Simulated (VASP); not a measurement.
VASP runs on Nb3Sn (space group Pm-3n) share one base input (PBE GGA, plane waves, VASP's PBE PAW potentials (set 64)) and change the settings named in each case.

**INCAR**
```
! general
SYSTEM  = Nb3Sn
PREC    = Accurate
ENCUT   = 300   ! plane-wave cut-off (eV)
LREAL   = .FALSE.
LASPH   = .TRUE.   ! aspherical one-centre terms

! electronic loop
EDIFF   = 1E-6   ! SCF stop (eV)
NELM    = 100   ! most electronic steps
ALGO    = Normal   ! blocked Davidson
LMAXMIX = 4

! smearing
ISMEAR  = 0   ! Gaussian
SIGMA   = 0.1

! functional
GGA     = PE

! ions
ISIF    = 2   ! forces and stress, cell fixed

! output
LWAVE   = .FALSE.
LCHARG  = .FALSE.
```

### KPOINTS
```
Automatic mesh
0
Gamma
5 5 5
0 0 0
```

File POSCAR:
```
Nb3Sn
1
    5.4001690000     0.0000000000     0.0000000000
    0.0000000000     5.4001690000     0.0000000000
    0.0000000000     0.0000000000     5.4001690000
Nb Sn
6 2
Direct
  0.2500000000   0.0000000000   0.5000000000
  0.7500000000   0.0000000000   0.5000000000
  0.5000000000   0.7500000000   0.0000000000
  0.5000000000   0.2500000000   0.0000000000
  0.0000000000   0.5000000000   0.7500000000
  0.0000000000   0.5000000000   0.2500000000
  0.0000000000   0.0000000000   0.0000000000
  0.5000000000   0.5000000000   0.5000000000
```

POTCAR, in this order: Nb_sv Sn_d (PBE.64 set). Program: vasp_std.

The input is changed, and against the base run the pressure stays essentially unchanged. Which change was made?
A. KPOINTS 3×3×3 Γ-centred mesh
B. GGA removed, POTCAR Nb_sv Sn_d (LDA.64 set)
C. GGA_COMPAT = .FALSE., LNONCOLLINEAR = .TRUE., LSORBIT = .TRUE., MAGMOM = 0.0 0.0 0.0 0.0 0.0 0.0 0.0 0.0 0.0 0.0 0.0 0.0 0.0 0.0 0.0 0.0 0.0 0.0 0.0 0.0 0.0 0.0 0.0 0.0, program vasp_ncl

C, GGA_COMPAT = .FALSE., LNONCOLLINEAR = .TRUE., LSORBIT = .TRUE., MAGMOM = 0.0 0.0 0.0 0.0 0.0 0.0 0.0 0.0 0.0 0.0 0.0 0.0 0.0 0.0 0.0 0.0 0.0 0.0 0.0 0.0 0.0 0.0 0.0 0.0, program vasp_ncl

At this cut-off the stress carries a Pulay error, which pulls relaxed volumes low.

The structure comes from a computed database's Nb3Sn entry; how it stands against other phases isn't given here. The cell was not relaxed at this level, and it may have been scaled.
